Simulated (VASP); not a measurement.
```xyz
6
Lattice="4.438 0.000 0.000 -2.219 3.843 0.000 0.000 0.000 29.220" Properties=species:S:1:pos:R:3 subject="A slab model of bismuthene 3 layers, AB" method="PBE; plane waves and PAW (Bi) (and 1 further level or step)" program="VASP 6.6.1" settings_of_one_run="PAW datasets (Bi), PAW release PBE 64, 12×12×1 k-mesh, ENCUT 400 eV, ISMEAR -1, SIGMA 0.05 eV" notes="Values taken over the cell’s volume include its vacuum. Spin-orbit coupling is left out, which matters for the heavy elements here." work_function_of_the_clean_slab="3.81 eV" polarisability_per_area_of_the_slab_or_monolayer="1.12 Å"
Bi    2.219    1.281    9.100
Bi    0.000    2.562   10.789
Bi    0.000    0.000   13.398
Bi    2.219    1.281   15.087
Bi    2.219    1.281   18.799
Bi    0.000    2.562   20.488
```

Measured cost of this study's runs, whether or not they are used above (VASP, PBE, Bi, 6 atoms, k-mesh 12×12×1), all on 2 MPI ranks of AMD EPYC 7R43 (Zen 3), shared host:

| run | cutoff | runs | wall time |
| --- | --- | --- | --- |
| cell relaxation | 400 eV | 1 | 7.6 min |
| SCF, bands and DOS | 300 eV | 1 | 1.9 min |
| SCF | 300 eV | 2 | 47 to 49 s each |

[Lines on the potential files, build, host, timing and source positions are cut from VASP's logs without a mark.]

[Logs are printed without paths, hosts, clocks, repeated set-up lines and the standing remarks that a program may print on its own settings, such as how far it seeks lower states.]

[Hosts, paths, dates, database ids (printed as entryN), source tags and the programs' standing remarks are cut or masked in the printed files.]

[Runs that stopped without an error message from VASP are left out.]

[In band tables of VASP the shares of atoms and orbitals are scaled to a sum of 1 inside the atoms' spheres.]
